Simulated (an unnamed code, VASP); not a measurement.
# Cross-check of AlAs between VASP and the unnamed code, part 2 of 2

Wanted: the spread between two codes on one cell, functional and k mesh. The cell is taken from a series of runs on this material, whose earlier steps may have relaxed, scaled, displaced or heated it; both programs get it as it stands.

VASP 6.6.1 and the unnamed code.

So far: Starting point; VASP: zone-centre phonons, PBEsol.

## (3) the unnamed code: zone-centre phonons, PBEsol

Level of this step: the unnamed code beside VASP: Kohn-Sham DFT, plane waves, PBEsol (unnamed code).

The unnamed code runs on its PAW soft_1 files.

The same cell, functional and mesh now go to the unnamed code, which takes its cutoff from its data sets.

The input, input.yaml:

```yaml
crystal:
  lattice:
    - [3.9056259669, 0.0, 0.0]
    - [-1.9528129835, 3.382371305, 0.0]
    - [0.0, 0.0, 24.7]
  atoms:
    - { symbol: Al, position: [0.3333333333, 0.6666666667, 0.4165586114] }
    - { symbol: As, position: [0.6666666667, 0.3333333333, 0.3931579878] }
  periodic: [true, true, false]
kpoints:
  mp_grid: { grid: [9, 9, 1] }
hamiltonian:
  xc: pbesol
  pseudopotentials: { kind: paw, paw: { folder: soft_1 }, xc_functional: pbe }
scf:
  occupations: { method: fixed }
output:
  eigenvalues: true
phonons:
  method: dfpt
```

The run is started by

```sh
$ dft run input.yaml --threads 4 --pin off --max-ram 16384MiB --backend cpu --events-out ev --progress --plain --runs-dir out
```

Numbers of over 12 decimals in the logs are rounded to 6 here.

The program printed:

```text
Engine: dft, aarch64-unknown-linux-gnu
Pseudopotentials: kind: paw
Pseudopotential: Al, paw, valence charge 3, recommended cutoff 420 eV (normal), soft_1/Al.paw
Pseudopotential: As, paw, valence charge 15, recommended cutoff 420 eV (normal), soft_1/As.paw
Functional definition: PBEsol
  exchange = pbesol_x
  correlation = pbesol_c
Crystal: 2 atoms, lattice volume = 326.294 Å³
Basis set: ecut = 420 eV, 6479 PW (Γ), exchange–correlation on 54×54×360 points (8 copies of the dense FFT grid, shifted against one another)
Bands: 13, of which v1, the nominal top of the filled ones, is band 9 counted from 1 (8 counted from 0)
Symmetry: 6 space group operations
k-points: 25 of 81 (irreducible under 2 space group operations, time reversal used)
Non-local potential: Al, projectors of the file, l = 0: 2, l = 1: 2, l = 2: 1
Non-local potential: As, projectors of the file, l = 0: 2, l = 1: 2, l = 2: 3, l = 3: 1
PAW form: soft (Blöchl's): semilocal exchange-correlation on the pseudo side does not see the compensation charge
PAW frozen core: Al, regenerated for the run's functional, and the local potential with it (the file was generated under x = pbe(κ = 0.804, μ = 0.219515), c = pbe(β = 0.066725))
PAW frozen core: As, regenerated for the run's functional, and the local potential with it (the file was generated under x = pbe(κ = 0.804, μ = 0.219515), c = pbe(β = 0.066725))
PAW one-centre angular grid: Al, 110 points (default); XC on 64 Gauss nodes
PAW one-centre angular grid: As, 590 points (default); XC on 64 Gauss nodes
Initial density: superposition of atomic densities (neutral atoms: chi_scale 0, normalization atom)
Initial wavefunctions: pseudopotential atomic-orbital guess
Functional: x = pbesol(κ = 0.804, μ = 0.123457), c = pbesol(β = 0.046)
SCF iter   1: F=—  HF=-5337.858669 eV  |F-HF|=—  |Δ(HF+E_count)|=         —  Δρ=1.70e-2  dr2=2.07e0  ethr=3.10e-3  ⟨swp⟩=6.6  Hψ=1990  notcnv=0  defer=46
preconditioner: auto → none  [insulator: Δε(μ)=2.691 eV  Ē_g=9.634 eV  n_scr=12 (ndim 8)  ℏωp=5.8 eV  f_vac=0.770  ε∞_Penn≈1.4]
SCF iter   2: F=—  HF=-5337.534602 eV  |F-HF|=—  |Δ(HF+E_count)|=   3.24e-1  Δρ=9.20e-3  dr2=1.62e0  ethr=3.10e-3  ⟨swp⟩=5.0  Hψ=955  notcnv=0  defer=49
SCF iter   3: F=—  HF=-5337.324567 eV  |F-HF|=—  |Δ(HF+E_count)|=   2.10e-1  Δρ=5.76e-3  dr2=4.34e-1  ethr=3.10e-3  ⟨swp⟩=4.2  Hψ=938  notcnv=0  defer=48
SCF iter   4: F=—  HF=-5337.249544 eV  |F-HF|=—  |Δ(HF+E_count)|=   7.50e-2  Δρ=2.71e-3  dr2=6.27e-2  ethr=2.41e-3  ⟨swp⟩=2.4  Hψ=473  notcnv=0  defer=48
SCF iter   5: F=—  HF=-5337.238222 eV  |F-HF|=—  |Δ(HF+E_count)|=   1.13e-2  Δρ=5.50e-4  dr2=8.69e-4  ethr=3.48e-4  ⟨swp⟩=3.0  Hψ=545  notcnv=0  defer=50
SCF iter   6: F=—  HF=-5337.238167 eV  |F-HF|=—  |Δ(HF+E_count)|=   5.42e-5  Δρ=1.15e-4  dr2=7.48e-5  ethr=4.83e-6  ⟨swp⟩=3.2  Hψ=669  notcnv=0  defer=50
SCF iter   7: F=—  HF=-5337.238163 eV  |F-HF|=—  |Δ(HF+E_count)|=   4.95e-6  Δρ=2.39e-5  dr2=1.11e-6  ethr=4.15e-7  ⟨swp⟩=2.9  Hψ=473  notcnv=0  defer=50
SCF iter   8: F=—  HF=-5337.238166 eV  |F-HF|=—  |Δ(HF+E_count)|=   3.19e-6  Δρ=5.87e-6  dr2=3.84e-7  ethr=6.16e-9  ⟨swp⟩=3.1  Hψ=625  notcnv=0  defer=50
SCF iter   9: F=—  HF=-5337.238166 eV  |F-HF|=—  |Δ(HF+E_count)|=   7.19e-8  Δρ=4.02e-7  dr2=1.62e-9  ethr=2.13e-9  ⟨swp⟩=2.3  Hψ=429  notcnv=0  defer=50
SCF iter  10: F=-5337.238166 eV  HF=-5337.238166 eV  |F-HF|=1.82e-12  |Δ(HF+E_count)|=  1.21e-10  Δρ=1.28e-7  dr2=5.27e-11  ethr=1.00e-12  ⟨swp⟩=18.8  Hψ=4063  notcnv=0
SCF 1 converged in 10 iterations: F = -5337.238166 eV  dr2 = 5.27e-11
  Residual-converged pass: ⟨swp⟩=1.1  Hψ=428  notcnv=0  max |occ|·‖R‖ = 7.1e-9 eV (tolerance 1.0e-8 eV)  dr2=5.27e-11  dr2_onsite=7.60e-11  max |Δocc| = 0.0e0
  greatest PAW one-centre occupation: 0.999 electrons in one spin orbital (limit 2), on the As atom at site 1 (counted from 0), in its partial waves of l = 2
DFPT response loops at Γ: preconditioner auto → none (the input reference at scf.mixing.eps_inf says where Resta's filter doesn't serve); β = 0.50; Broyden in place of MSR1
SCF converged after 10 iterations
Free energy (F): -5337.238166 eV
Harris-Foulkes:  -5337.238166 eV  (|F-HF|=1.82e-12)
Internal energy: -5337.238166 eV  (E = F + TS)
E sigma→0 (E₀):  -5337.238166 eV
Fermi energy:    -5.235164 eV
--- Per-component energies (eV) ---
  E_band       = -467.228064
  E_kinetic    = 120.134675
  E_local      = -14572.079478  (includes V_loc(G=0)·N_el)
  E_nonlocal   = -381.329376
  E_hartree    = 7292.300342
  E_xc         = -106.532915
  E_vxc        = -101.858597  (∫ρ·V_xc dr)
  E_paw        = -2427.933315  (= ΣΔE_a)
  E_vpaw       = -116.696054  (= ΣTr[D̂ρ^β])
  E_aug_tail   = -0.000010  (compensation charges beyond the density's cutoff)
  E_ewald      = 4737.216341
  E_core_change = 0.985569  (= ΣΔE_core)
  E_smearing   = -0.000000  (= −TS)
  E_closure    = -0.000000  (closes the sum)
  Σ components = -5337.238166   (vs F -5337.238166, Δ=0.00e0)
--- Band table (eV; the first three rows and the last of 25) ---
  k-point 0: bands = [... 5 lower, -16.2349, -7.5390, -5.3630, -5.3630, -2.9048, -1.3829 (-1.3833°), -0.2818, 0.0003]
  k-point 1: bands = [... 5 lower, -16.1232, -7.4635, -6.2499, -5.5595, -2.4956, -1.0317 (-1.0324°), -0.2212, 0.0440]
  k-point 2: bands = [... 5 lower, -15.8079, -8.0524, -6.8280, -5.9727, -2.2312, -1.3627 (-1.3627°), 0.1366, 0.5848]
  k-point 24: bands = [... 5 lower, -15.1438, -9.5311, -7.4899, -5.9798, -2.4362, -0.0208 (-0.0208°), 0.2915, 1.0683]
  ° read free of the cell's end (the report's vacuum.weakly_bound_levels)
--- Phonons (Γ-DFPT): 4 representative perturbations + reference, on 25 of 81 k-points (Σ response iterations 13) ---
  k mesh reduced under 2 symmetry operations, with k and −k counted as one. Each operation leaves every solved perturbation unchanged. A smaller set is not used because it would not reduce the number of displacements times k-points to solve
  ASR residual: 2.447e-4 → 0.000e0 eV/Å²; symmetrization residual: 2.909e-5 eV/Å²
  ASR residual per site (eV/Å²): 4.17e-5 2.45e-4
  Γ frequencies (cm⁻¹): 0.00 0.00 0.00 179.01 434.43 434.43
  non-analytic LO–TO correction: not included (Born effective charges unavailable; polar crystals: no LO–TO splitting at Γ)
```

Elapsed: 16 s, on 4 threads of Arm Neoverse V1, shared host; peak memory 0.87 GiB.

## (4) Side by side

Known differences besides the potentials themselves: fixed occupations in the unnamed code, narrow Gaussian smearing in VASP; the unnamed code cuts the interaction across the vacuum, VASP repeats the sheet without a dipole correction; the data sets hold 18 valence electrons in the unnamed code (on its PAW soft_1 files) and 8 in VASP; the cutoff is 420 eV in the unnamed code and 500 eV in VASP; the unnamed code makes its cores anew for this functional, VASP keeps those of its PBE data sets. Total energies have different zeros and are not compared.

The two programs side by side:

```csv
quantity,unnamed code,VASP,difference
optical mode 1 (cm⁻¹),179.0,177.6,+0.78 %
optical mode 2 to 3 (cm⁻¹),434.4,437.4,-0.68 %
```

Modes are paired by rising frequency, not by their patterns, so a pair may set unlike modes beside each other; they are those without the splitting of longitudinal modes. Where the cell holds vacuum, a pressure given here is an average over it and none of the material.

## (5) Outcome

```json
{"r.m.s. difference of the optical zone-centre modes, each program's sorted by frequency (zone-centre phonons, PBEsol)": "2.6 cm⁻¹", "difference in optical mode 1 (zone-centre phonons, PBEsol)": "+0.8 %"}
```

What this shows: The r.m.s. difference of the optical zone-centre modes, each program's sorted by frequency is 2.6 cm⁻¹ (zone-centre phonons, PBEsol). The data sets hold unlike numbers of valence electrons (18 in the unnamed code and 8 in VASP), so part of the differences may come from the potentials. Among the rows given in per cent, the largest difference of the zone-centre phonons, PBEsol pair is in optical mode 1, +0.8 %. How closely two codes agree says nothing of how well the functional describes the real material.

[Lines on the potential files, build, host, timing and source positions are cut from VASP's logs without a mark.]

[Logs are printed without paths, hosts, clocks, repeated set-up lines and the standing remarks that a program may print on its own settings, such as how far it seeks lower states.]

[Hosts, paths, dates, database ids (printed as entryN), source tags and the programs' standing remarks are cut or masked in the printed files.]

[VASP runs that did not converge can be left out without a line of their own.]
